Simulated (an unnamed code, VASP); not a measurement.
One calculation of GaF, two programs

Contents of INCAR:

```
  PREC = Accurate
  ENCUT = 600
  EDIFF = 1E-7
  ISMEAR = -1
  SIGMA = 0.05
  LREAL = False
  LASPH = True
  NELM = 80
  ALGO = Normal
  ISIF = 3
  LWAVE = False
  LCHARG = False
  GGA = RE
  IVDW = 13
  IBRION = 2
  NSW = 60
  EDIFFG = -0.02
```

File KPOINTS:

```
Automatic mesh
0
Gamma
  9 9 9
```

The input POSCAR:

```
GaF
1.0
    0.0000000000      2.5769602800      2.5769602800
    2.5769602800      0.0000000000      2.5769602800
    2.5769602800      2.5769602800      0.0000000000
Ga F
1 1
Direct
    0.2500000000      0.2500000000      0.2500000000
    0.0000000000      0.0000000000      0.0000000000
```

input.yaml

```yaml
crystal:
  lattice:
    - [0.0, 2.57696028, 2.57696028]
    - [2.57696028, 0.0, 2.57696028]
    - [2.57696028, 2.57696028, 0.0]
  atoms:
    - { symbol: Ga, position: [0.25, 0.25, 0.25] }
    - { symbol: F, position: [0.0, 0.0, 0.0] }
hamiltonian:
  xc: revpbe
  pseudopotentials: { kind: paw }
  dispersion: d4
kpoints:
  mp_grid: { grid: [9, 9, 9] }
scf:
  occupations: { method: fermi_dirac, width: 0.05 }
output:
  forces: true
  stress: true
  eigenvalues: true
relax:
  f_tol: 0.01
  max_steps: 40
  cell: { stress_tol: 0.05 }
```

The cell was built by a generator and needn't be a form met in nature.

Alike in both runs: task relaxation of cell and atoms; functional revPBE; dispersion D4; k mesh 9 × 9 × 9; occupations fermi-dirac, width 0.05 eV; no spin polarisation.

|  | VASP | unnamed code |
| --- | --- | --- |
| version | VASP 6.6.1 | unnamed code |
| potentials or method | VASP PAW PBE potentials, release 64 (Ga_d, F) | unnamed-code PAW |
| plane-wave cutoff (eV) | 600 | 420 |
| valence electrons in the cell | 20 | 20 |

The unnamed code gave:

| Property | Result |
| --- | --- |
| gap on the k mesh at the Fermi level, each at its own relaxed structure (eV) | 2.42 |
| relaxed volume (Å³/atom) | 22.57 |
| relaxed cell length with the largest relative difference (Å) | 3.997 |
| energy change over the relaxation (meV/atom) | -316 |

Q: What did VASP give for the same quantities?

A: gap on the k mesh at the Fermi level, each at its own relaxed structure (eV): 2.41; relaxed volume (Å³/atom): 22.53; relaxed cell length with the largest relative difference (Å): 3.995; energy change over the relaxation (meV/atom): -315.

Caveats: the volume moved by over 15 %; the PAW data sets were made with another functional, which shifts forces and pressure a little (VASP); an odd mesh through Γ misses points on the zone boundary, where band edges often lie (VASP); odd divisions of the mesh miss points on the zone boundary, where band edges often lie, so the gap on the mesh can be too wide (unnamed code); the plane-wave basis is chosen anew once the cell has moved, so the energies of steps on either side of that aren't comparable (unnamed code); the PAW data sets come from PBE, with cores solved anew for the run's functional, which leaves a small shift of forces and pressure (unnamed code). A hybrid or GW would open this gap; revPBE tends to underestimate it.

Time and hardware:

|  | VASP | unnamed code |
| --- | --- | --- |
| wall time | not given | 14 s |
| run on | 1 core | 2 threads |
| processor | AMD EPYC 7R13 (Zen 3) | Arm Neoverse V2 |
| launch command | `mpirun -np 1 vasp_std > vasp.out` | `dft run input.yaml --threads 2 --pin off --max-ram 5632MiB --backend cpu --events-out ev --progress --plain --runs-dir out` |

Each time is that of a single run on a host shared with other jobs, which can slow it. The unnamed code's time covers its whole relaxation, of 11 steps. The unnamed code was a development build. These times show the scale of the cost.
